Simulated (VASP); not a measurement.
Method: PBE GGA, VASP's PBE PAW potentials (set 64) (plane waves; VASP 6.6.1).

A VASP calculation is set up with these files.

### INCAR
```
SYSTEM = SrTiO3 on KTaO3
PREC = Normal; ENCUT = 450; LREAL = Auto
LASPH = .True.; SYMPREC = 1E-4
EDIFF = 1E-5; NELM = 100; NELMIN = 4
ALGO = Normal; LMAXMIX = 6
ISMEAR = 1; SIGMA = 0.1
GGA = PE
IBRION = 2; NSW = 120; ISIF = 2
EDIFFG = -0.03
LWAVE = .True.; LCHARG = .False.
DIPOL = 0.5 0.5 0.5
LDIPOL = .True.; IDIPOL = 3
```

POSCAR:
```
SrTiO3 on KTaO3
1
    3.9050000000     0.0000000000     0.0000000000
    0.0000000000     3.9050000000     0.0000000000
    0.0000000000     0.0000000000    29.0425000000
Ta O K Ti Sr
2 12 2 2 2
Direct
  0.5000000000   0.5000000000   0.2393274172
  0.5000000000   0.5000000000   0.3906586059
  0.0000000000   0.5000000000   0.2281725403
  0.5000000000   0.0000000000   0.2281725403
  0.0000000000   0.5000000000   0.3829454925
  0.5000000000   0.5000000000   0.3042422082
  0.5000000000   0.0000000000   0.3829454925
  0.5000000000   0.5000000000   0.4524344304
  0.5000000000   0.0000000000   0.5551155225
  0.0000000000   0.5000000000   0.5551155225
  0.5000000000   0.0000000000   0.6900473883
  0.0000000000   0.0000000000   0.6245766157
  0.0000000000   0.5000000000   0.6900473883
  0.0000000000   0.0000000000   0.7593198744
  0.0000000000   0.0000000000   0.3151411118
  0.0000000000   0.0000000000   0.4628764330
  0.0000000000   1.0000000000   0.5624214866
  0.0000000000   0.0000000000   0.6936508554
  0.5000000000   0.5000000000   0.6177782231
  0.5000000000   0.5000000000   0.7510438511
```

### KPOINTS
```
Automatic mesh
0
Gamma
6 6 1
0 0 0
```

POTCAR, in this order: Ta O K_sv Ti Sr_sv (PBE.64 set). Program: vasp_std.

What VASP printed:

**OSZICAR**
```
...
DAV:   4    -0.158632874001E+03    0.17787E-05   -0.10604E-06   892   0.793E-03
 110 F= -.15863287E+03 E0= -.15863347E+03  d E =-.178761E-03
       N       E                     dE             d eps       ncg     rms          rms(c)
DAV:   1    -0.158632934177E+03   -0.58397E-04   -0.11032E-01  1520   0.131E+00    0.640E-02
DAV:   2    -0.158633147057E+03   -0.21288E-03   -0.24723E-03  1656   0.202E-01    0.528E-02
DAV:   3    -0.158633138623E+03    0.84344E-05   -0.81618E-05  1968   0.397E-02    0.340E-02
DAV:   4    -0.158633222311E+03   -0.83688E-04   -0.65934E-05  1884   0.635E-02    0.582E-02
DAV:   5    -0.158633119944E+03    0.10237E-03   -0.64371E-05  1708   0.490E-02    0.193E-02
DAV:   6    -0.158633120071E+03   -0.12711E-06   -0.22609E-05  1260   0.226E-02
 111 F= -.15863312E+03 E0= -.15863378E+03  d E =-.246070E-03
       N       E                     dE             d eps       ncg     rms          rms(c)
DAV:   1    -0.158632633556E+03    0.48639E-03   -0.41513E-01  1520   0.254E+00    0.127E-01
DAV:   2    -0.158633445272E+03   -0.81172E-03   -0.94036E-03  1648   0.393E-01    0.103E-01
DAV:   3    -0.158633419361E+03    0.25911E-04   -0.32433E-04  2168   0.798E-02    0.672E-02
DAV:   4    -0.158633654128E+03   -0.23477E-03   -0.26548E-04  2120   0.124E-01    0.875E-02
DAV:   5    -0.158633399951E+03    0.25418E-03   -0.20499E-04  2028   0.787E-02    0.447E-02
DAV:   6    -0.158633357156E+03    0.42795E-04   -0.86803E-05  1892   0.515E-02    0.218E-02
DAV:   7    -0.158633357600E+03   -0.44331E-06   -0.33509E-05  1456   0.269E-02
 112 F= -.15863336E+03 E0= -.15863417E+03  d E =-.483598E-03
       N       E                     dE             d eps       ncg     rms          rms(c)
DAV:   1    -0.158633591525E+03   -0.23437E-03   -0.80916E-02  1520   0.111E+00    0.808E-02
DAV:   2    -0.158633729579E+03   -0.13805E-03   -0.18678E-03  1716   0.168E-01    0.535E-02
DAV:   3    -0.158633812944E+03   -0.83365E-04   -0.18182E-04  2204   0.693E-02    0.764E-02
DAV:   4    -0.158633736945E+03    0.75999E-04   -0.11962E-04  2044   0.768E-02    0.410E-02
DAV:   5    -0.158633710847E+03    0.26097E-04   -0.42953E-05  1540   0.351E-02    0.219E-02
DAV:   6    -0.158633704594E+03    0.62534E-05   -0.16751E-05  1264   0.190E-02
 113 F= -.15863370E+03 E0= -.15863447E+03  d E =-.346994E-03
       N       E                     dE             d eps       ncg     rms          rms(c)
DAV:   1    -0.158633661438E+03    0.49410E-04   -0.25654E-01  1520   0.198E+00    0.142E-01
DAV:   2    -0.158634058716E+03   -0.39728E-03   -0.56259E-03  1660   0.300E-01    0.932E-02
DAV:   3    -0.158634146934E+03   -0.88217E-04   -0.48183E-04  2256   0.102E-01    0.782E-02
DAV:   4    -0.158634297236E+03   -0.15030E-03   -0.42548E-04  2100   0.135E-01    0.134E-01
DAV:   5    -0.158634062452E+03    0.23478E-03   -0.22740E-04  2024   0.114E-01    0.494E-02
DAV:   6    -0.158634012794E+03    0.49659E-04   -0.55629E-05  1608   0.425E-02    0.206E-02
DAV:   7    -0.158633999986E+03    0.12808E-04   -0.18071E-05  1280   0.246E-02    0.757E-03
DAV:   8    -0.158634002305E+03   -0.23195E-05   -0.77941E-06  1060   0.117E-02
 114 F= -.15863400E+03 E0= -.15863469E+03  d E =-.644706E-03
       N       E                     dE             d eps       ncg     rms          rms(c)
DAV:   1    -0.158634123348E+03   -0.12336E-03   -0.14145E-01  1520   0.147E+00    0.103E-01
DAV:   2    -0.158634379846E+03   -0.25650E-03   -0.31300E-03  1656   0.216E-01    0.586E-02
DAV:   3    -0.158634472575E+03   -0.92729E-04   -0.27101E-04  2272   0.826E-02    0.687E-02
DAV:   4    -0.158634397813E+03    0.74762E-04   -0.18139E-04  2020   0.870E-02    0.549E-02
DAV:   5    -0.158634366686E+03    0.31127E-04   -0.46683E-05  1700   0.526E-02    0.256E-02
DAV:   6    -0.158634352177E+03    0.14509E-04   -0.22325E-05  1340   0.311E-02    0.947E-03
DAV:   7    -0.158634352893E+03   -0.71544E-06   -0.68731E-06  1036   0.106E-02
 115 F= -.15863435E+03 E0= -.15863499E+03  d E =-.350587E-03
       N       E                     dE             d eps       ncg     rms          rms(c)
DAV:   1    -0.158633883875E+03    0.46830E-03   -0.47194E-01  1520   0.268E+00    0.188E-01
DAV:   2    -0.158634830224E+03   -0.94635E-03   -0.10189E-02  1648   0.399E-01    0.135E-01
DAV:   3    -0.158635652085E+03   -0.82186E-03   -0.19550E-03  2292   0.258E-01    0.144E-01
DAV:   4    -0.158634760773E+03    0.89131E-03   -0.85017E-04  2072   0.163E-01    0.802E-02
DAV:   5    -0.158635041759E+03   -0.28099E-03   -0.55638E-04  2136   0.151E-01    0.163E-01
DAV:   6    -0.158634621811E+03    0.41995E-03   -0.26858E-04  2012   0.112E-01    0.358E-02
DAV:   7    -0.158634628659E+03   -0.68483E-05   -0.11064E-04  1632   0.389E-02    0.172E-02
DAV:   8    -0.158634632392E+03   -0.37322E-05   -0.10160E-05  1040   0.150E-02
 116 F= -.15863463E+03 E0= -.15863532E+03  d E =-.630086E-03
       N       E                     dE             d eps       ncg     rms          rms(c)
DAV:   1    -0.158634690820E+03   -0.62160E-04   -0.12601E-01  1520   0.142E+00    0.717E-02
DAV:   2    -0.158634975121E+03   -0.28430E-03   -0.29219E-03  1584   0.219E-01    0.586E-02
DAV:   3    -0.158635116337E+03   -0.14122E-03   -0.20570E-04  2252   0.941E-02    0.106E-01
DAV:   4    -0.158634917507E+03    0.19883E-03   -0.86307E-05  1920   0.732E-02    0.340E-02
DAV:   5    -0.158634916117E+03    0.13897E-05   -0.49584E-05  1500   0.342E-02
 117 F= -.15863492E+03 E0= -.15863552E+03  d E =-.283726E-03
       N       E                     dE             d eps       ncg     rms          rms(c)
DAV:   1    -0.158633504488E+03    0.14130E-02   -0.11294E+00  1520   0.425E+00    0.214E-01
DAV:   2    -0.158635669128E+03   -0.21646E-02   -0.25325E-02  1544   0.636E-01    0.144E-01
DAV:   3    -0.158635589520E+03    0.79607E-04   -0.99516E-04  2264   0.126E-01    0.983E-02
DAV:   4    -0.158636360564E+03   -0.77104E-03   -0.75701E-04  2032   0.149E-01    0.255E-01
DAV:   5    -0.158635486845E+03    0.87372E-03   -0.49408E-04  2140   0.172E-01    0.774E-02
DAV:   6    -0.158635485768E+03    0.10771E-05   -0.23782E-04  1792   0.685E-02    0.339E-02
DAV:   7    -0.158635453672E+03    0.32097E-04   -0.52557E-05  1668   0.399E-02    0.120E-02
DAV:   8    -0.158635456651E+03   -0.29797E-05   -0.13818E-05  1148   0.170E-02
 118 F= -.15863546E+03 E0= -.15863607E+03  d E =-.824260E-03
       N       E                     dE             d eps       ncg     rms          rms(c)
DAV:   1    -0.158635159342E+03    0.29433E-03   -0.20876E-01  1520   0.183E+00    0.931E-02
DAV:   2    -0.158635580269E+03   -0.42093E-03   -0.48264E-03  1576   0.277E-01    0.641E-02
DAV:   3    -0.158635646555E+03   -0.66286E-04   -0.20652E-04  2216   0.776E-02    0.787E-02
DAV:   4    -0.158635580144E+03    0.66411E-04   -0.97621E-05  1968   0.736E-02    0.521E-02
DAV:   5    -0.158635542085E+03    0.38059E-04   -0.78697E-05  1712   0.419E-02    0.301E-02
DAV:   6    -0.158635532714E+03    0.93717E-05   -0.35064E-05  1532   0.272E-02
 119 F= -.15863553E+03 E0= -.15863623E+03  d E =-.900322E-03
       N       E                     dE             d eps       ncg     rms          rms(c)
DAV:   1    -0.158635594194E+03   -0.52108E-04   -0.33864E-01  1520   0.233E+00    0.132E-01
DAV:   2    -0.158636292773E+03   -0.69858E-03   -0.76960E-03  1576   0.361E-01    0.104E-01
DAV:   3    -0.158636618076E+03   -0.32530E-03   -0.59831E-04  2468   0.147E-01    0.172E-01
DAV:   4    -0.158636209151E+03    0.40892E-03   -0.30922E-04  2136   0.131E-01    0.714E-02
DAV:   5    -0.158636170860E+03    0.38291E-04   -0.14564E-04  1740   0.595E-02    0.375E-02
DAV:   6    -0.158636148064E+03    0.22796E-04   -0.61634E-05  1876   0.393E-02    0.109E-02
DAV:   7    -0.158636150708E+03   -0.26446E-05   -0.77675E-06  1076   0.151E-02
 120 F= -.15863615E+03 E0= -.15863680E+03  d E =-.617995E-03
```

### OUTCAR
```
------------------------ aborting loop because EDIFF is reached ----------------------------------------
  FORCE on cell =-STRESS in cart. coord.  units (eV):
  Direction    XX          YY          ZZ          XY          YZ          ZX
  --------------------------------------------------------------------------------------
  Total        1.2213047      1.2213047     -0.8297582      0.0000000      0.0000000      0.0000000
  in kB        4.4183338      4.4183338     -3.0018298      0.0000000      0.0000000      0.0000000
  external PRESSURE =       1.9449459 kB  Pullay stress =       0.0000000 kB
  volume of cell :      442.87
      direct lattice vectors                 reciprocal lattice vectors
     3.905000000  0.000000000  0.000000000     0.256081946  0.000000000  0.000000000
     0.000000000  3.905000000  0.000000000     0.000000000  0.256081946  0.000000000
     0.000000000  0.000000000 29.042500000     0.000000000  0.000000000  0.034432297
 POSITION                                       TOTAL-FORCE (eV/Angst)
 -----------------------------------------------------------------------------------
      1.95250      1.95250      6.42263        -0.000000     -0.000000     -0.006738
      1.95250      1.95250     10.74968        -0.000000     -0.000000     -0.017023
      0.00000      1.95250      6.08850         0.000000     -0.000000     -0.011851
      1.95250      0.00000      6.08850        -0.000000     -0.000000     -0.011851
      0.00000      1.95250     10.48272         0.000000      0.000000     -0.036322
      1.95250      1.95250      8.25920        -0.000000     -0.000000     -0.016340
      1.95250      0.00000     10.48272        -0.000000     -0.000000     -0.036322
      1.95250      1.95250     12.58931        -0.000000     -0.000000      0.074816
      1.95250      0.00000     16.66664        -0.000000     -0.000000      0.018992
      0.00000      1.95250     16.66664        -0.000000     -0.000000      0.018992
      1.95250      0.00000     20.68150        -0.000000     -0.000000      0.027920
      0.00000      0.00000     18.66382        -0.000000     -0.000000     -0.032937
      0.00000      1.95250     20.68150        -0.000000     -0.000000      0.027920
      0.00000      0.00000     22.68281         0.000000      0.000000      0.018210
      0.00000      0.00000      8.48679        -0.000000     -0.000000     -0.008385
      0.00000      0.00000     12.92698        -0.000000     -0.000000     -0.026662
      3.90500      0.00000     16.80827        -0.000000     -0.000000      0.025819
      0.00000      0.00000     20.76549        -0.000000     -0.000000     -0.011414
      1.95250      1.95250     18.49044        -0.000000     -0.000000      0.050501
      1.95250      1.95250     22.43096        -0.000000      0.000000     -0.047325
 -----------------------------------------------------------------------------------
    total drift:                                0.000000      0.000000     -0.063758
  FREE ENERGIE OF THE ION-ELECTRON SYSTEM (eV)
  ---------------------------------------------------
  free  energy   TOTEN  =      -158.6361507082 eV

  energy  without entropy=     -158.6381101880  energy(sigma->0) =     -158.63680387
```
(Selected blocks of OUTCAR.)

### CONTCAR
```
SrTiO3 on KTaO3
   1.00000000000000
     3.9049999999999998    0.0000000000000000    0.0000000000000000
     0.0000000000000000    3.9049999999999998    0.0000000000000000
     0.0000000000000000    0.0000000000000000   29.0425000000000004
  Ta              O               K               Ti              Sr
     2    12     2     2     2
Direct
     0.5000000000000000    0.5000000000000000    0.2211459938444547
     0.5000000000000000    0.5000000000000000    0.3701362498072574
     0.0000000000000000    0.5000000000000000    0.2096412154304439
     0.5000000000000000    0.0000000000000000    0.2096412154304439
     0.0000000000000000    0.5000000000000000    0.3609440387388390
     0.5000000000000000    0.5000000000000000    0.2843831093737457
     0.5000000000000000    0.0000000000000000    0.3609440387388390
     0.5000000000000000    0.5000000000000000    0.4334789398155866
     0.5000000000000000    0.0000000000000000    0.5738706944772199
     0.0000000000000000    0.5000000000000000    0.5738706944772199
     0.5000000000000000    0.0000000000000000    0.7121117195557869
     0.0000000000000000    0.0000000000000000    0.6426381713711413
     0.0000000000000000    0.5000000000000000    0.7121117195557869
     0.0000000000000000    0.0000000000000000    0.7810214091674461
     0.0000000000000000    0.0000000000000000    0.2922196365552817
     0.0000000000000000    0.0000000000000000    0.4451057405636072
     1.0000000000000000    0.0000000000000000    0.5787473324714619
     0.0000000000000000    0.0000000000000000    0.7150034274112300
     0.5000000000000000    0.5000000000000000    0.6366681920659828
     0.5000000000000000    0.5000000000000000    0.7723494611482359
```

### stdout
```
...
 step:   0.7226(harm=  2.5034)  dis= 0.00718  next Energy=  -158.636841 (dE=-0.221E-02)
 bond charge predicted
       N       E                     dE             d eps       ncg     rms          rms(c)
DAV:   1    -0.158633504488E+03    0.14130E-02   -0.11294E+00  1520   0.425E+00    0.214E-01
DAV:   2    -0.158635669128E+03   -0.21646E-02   -0.25325E-02  1544   0.636E-01    0.144E-01
DAV:   3    -0.158635589520E+03    0.79607E-04   -0.99516E-04  2264   0.126E-01    0.983E-02
DAV:   4    -0.158636360564E+03   -0.77104E-03   -0.75701E-04  2032   0.149E-01    0.255E-01
DAV:   5    -0.158635486845E+03    0.87372E-03   -0.49408E-04  2140   0.172E-01    0.774E-02
DAV:   6    -0.158635485768E+03    0.10771E-05   -0.23782E-04  1792   0.685E-02    0.339E-02
DAV:   7    -0.158635453672E+03    0.32097E-04   -0.52557E-05  1668   0.399E-02    0.120E-02
DAV:   8    -0.158635456651E+03   -0.29797E-05   -0.13818E-05  1148   0.170E-02
 118 F= -.15863546E+03 E0= -.15863607E+03  d E =-.824260E-03
 curvature:  -5.72 expect dE=-0.107E-01 dE for cont linesearch -0.706E-04
 ZBRENT: extrapolating
 opt :   0.9551  next Energy=  -158.635514 (dE=-0.881E-03)
 bond charge predicted
       N       E                     dE             d eps       ncg     rms          rms(c)
DAV:   1    -0.158635159342E+03    0.29433E-03   -0.20876E-01  1520   0.183E+00    0.931E-02
DAV:   2    -0.158635580269E+03   -0.42093E-03   -0.48264E-03  1576   0.277E-01    0.641E-02
DAV:   3    -0.158635646555E+03   -0.66286E-04   -0.20652E-04  2216   0.776E-02    0.787E-02
DAV:   4    -0.158635580144E+03    0.66411E-04   -0.97621E-05  1968   0.736E-02    0.521E-02
DAV:   5    -0.158635542085E+03    0.38059E-04   -0.78697E-05  1712   0.419E-02    0.301E-02
DAV:   6    -0.158635532714E+03    0.93717E-05   -0.35064E-05  1532   0.272E-02
 119 F= -.15863553E+03 E0= -.15863623E+03  d E =-.900322E-03
 curvature:  -4.63 expect dE=-0.122E-01 dE for cont linesearch -0.553E-06
 trial: gam= 1.05001 g(F)=  0.263E-02 g(S)=  0.000E+00 ort = 0.483E-04 (trialstep = 0.270E+00)
 search vector abs. value=  0.243E-01
 bond charge predicted
       N       E                     dE             d eps       ncg     rms          rms(c)
DAV:   1    -0.158635594194E+03   -0.52108E-04   -0.33864E-01  1520   0.233E+00    0.132E-01
DAV:   2    -0.158636292773E+03   -0.69858E-03   -0.76960E-03  1576   0.361E-01    0.104E-01
DAV:   3    -0.158636618076E+03   -0.32530E-03   -0.59831E-04  2468   0.147E-01    0.172E-01
DAV:   4    -0.158636209151E+03    0.40892E-03   -0.30922E-04  2136   0.131E-01    0.714E-02
DAV:   5    -0.158636170860E+03    0.38291E-04   -0.14564E-04  1740   0.595E-02    0.375E-02
DAV:   6    -0.158636148064E+03    0.22796E-04   -0.61634E-05  1876   0.393E-02    0.109E-02
DAV:   7    -0.158636150708E+03   -0.26446E-05   -0.77675E-06  1076   0.151E-02
 120 F= -.15863615E+03 E0= -.15863680E+03  d E =-.617995E-03
 trial-energy change:   -0.000618  1 .order   -0.000597   -0.000724   -0.000471
 step:   0.7724(harm=  0.7724)  dis= 0.00797  next Energy=  -158.636567 (dE=-0.103E-02)
 writing wavefunctions
```

Convergence was not reached.

The run did not end as a converged relaxation. It used up its 120 ionic steps with forces still above 0.03 eV/Å. The cell was held fixed (ISIF = 2), so only the atoms moved.

The cell is a stack of two thin slabs on one in-plane lattice, with vacuum outside; KTaO3 is compressed in the plane to fit SrTiO3, and its layers are polar. The stacking is hypothetical: at the contact Ti sits directly above K, not above the O of the KO layer as in a continuous perovskite. Symmetry keeps the atoms from sliding sideways, and the two slabs move apart during the run, so this is not the structure of a bonded epitaxial interface.
